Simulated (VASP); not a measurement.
# SmAs (space group P4/mmm): computed properties

Method: PBEsol GGA, VASP's PBE PAW potentials (set 64) (plane waves; VASP).

* **space group**: P4/mmm (123)
* **cell**: a = b = 3.781 Å, c = 3.164 Å, α = β = γ = 90.00°
* **volume per atom**: 22.61 Å³/atom
* **band gap (over mesh and band path)**: none (metal, semimetal or under 0.01 eV)
* **band gap with spin-orbit coupling**: none (metallic)
* **density**: 8.27 g/cm³
* **optical Γ-point spectrum**: 51, 144 (×2) cm⁻¹
* **C11**: 183 GPa
* **C12**: 36.3 GPa
* **C13**: 40.8 GPa
* **C33**: 158 GPa
* **C44**: -16.6 GPa
* **C66**: 44.5 GPa

```cif
data_AsSm
_chemical_formula_sum 'Sm1 As1'
_space_group_name_H-M_alt 'P 1'
_space_group_IT_number 1
_cell_length_a 3.78067
_cell_length_b 3.78067
_cell_length_c 3.16374
_cell_angle_alpha 90.000
_cell_angle_beta 90.000
_cell_angle_gamma 90.000
loop_
_space_group_symop_operation_xyz
  'x, y, z'
loop_
_atom_site_label
_atom_site_type_symbol
_atom_site_fract_x
_atom_site_fract_y
_atom_site_fract_z
_atom_site_occupancy
Sm1 Sm 0.00000 0.00000 0.00000 1
As1 As 0.50000 0.50000 0.50000 1
```

The 4f electrons are frozen in the core of the lanthanide potential, so 4f levels, which can set the real gap, and their magnetism are missing. Finite-difference elastic constants of metals are sensitive to mesh and smearing; shear constants can be off by tens of GPa.

The structure comes from a computed database's SmAs entry (P4/mmm); SmAs normally has the rock-salt structure, not this tetragonally distorted CsCl-type one. The negative C44 fails the Born stability criteria: as computed, this cell is unstable to shear. It was relaxed first. Symmetry was kept, so distortions that lower it aren't found.
